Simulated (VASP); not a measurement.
Input:

```yaml
crystal:
  lattice:
    - [1.46422, -2.53611, 0.00000]
    - [1.46422, 2.53611, 0.00000]
    - [0.00000, 0.00000, 4.64226]
  atoms:
    - { symbol: Ti, position: [0.33333, 0.66667, 0.25000] }
    - { symbol: Ti, position: [0.66667, 0.33333, 0.75000] }
```

Method: PBE GGA, VASP's PBE PAW potentials (set 64) (plane waves; VASP). Run with 480 eV cut-off, 18×18×10 Γ-centred mesh, first-order Methfessel-Paxton smearing of 0.10 eV, potentials Ti_sv.

Each row applies one change to this cell, which was relaxed at other settings and keeps the small stress of the first row; at a fixed cut-off the stress holds a Pulay part, so it need not integrate to ΔE exactly. Stress is in GPa, positive when the cell is compressed.

| change | ΔE (meV/atom) | σxx | σyy | σzz | largest shear component, with its sign (GPa) | largest force (eV/Å) |
|---|---|---|---|---|---|---|
| none | 0.0 | 0.61 | 0.61 | 0.38 | 0.00 | 0.000 |
| uniaxial strain of +0.5 % along z | 0.0 | 0.24 | 0.24 | -0.62 | 0.00 | 0.000 |
| uniaxial strain of -0.5 % along z | 0.6 | 0.98 | 0.98 | 1.41 | 0.00 | 0.000 |
| uniaxial strain of +1.0 % along z | 0.4 | -0.11 | -0.11 | -1.57 | 0.00 | 0.000 |
| uniaxial strain of -1.0 % along z | 1.8 | 1.36 | 1.36 | 2.47 | 0.00 | 0.000 |
| uniaxial strain of +1.5 % along z | 1.4 | -0.47 | -0.47 | -2.45 | 0.00 | 0.000 |
| uniaxial strain of -1.5 % along z | 3.6 | 1.76 | 1.76 | 3.52 | 0.00 | 0.000 |
| uniaxial strain of +2.0 % along z | 2.9 | -0.82 | -0.82 | -3.28 | 0.00 | 0.000 |
| uniaxial strain of -2.0 % along z | 5.9 | 2.18 | 2.18 | 4.57 | 0.00 | 0.000 |
| uniaxial strain of +2.5 % along z | 4.7 | -1.17 | -1.17 | -4.08 | 0.00 | 0.000 |
| uniaxial strain of -2.5 % along z | 8.8 | 2.62 | 2.62 | 5.62 | 0.00 | 0.000 |
| uniaxial strain of +3.0 % along z | 7.0 | -1.51 | -1.51 | -4.88 | 0.00 | 0.000 |
| uniaxial strain of -3.0 % along z | 12.2 | 3.07 | 3.07 | 6.68 | 0.00 | 0.000 |

Failed runs are left out, and for metals the shear rows, which the mesh's noise covers.

The compound is Ti in the hcp structure.
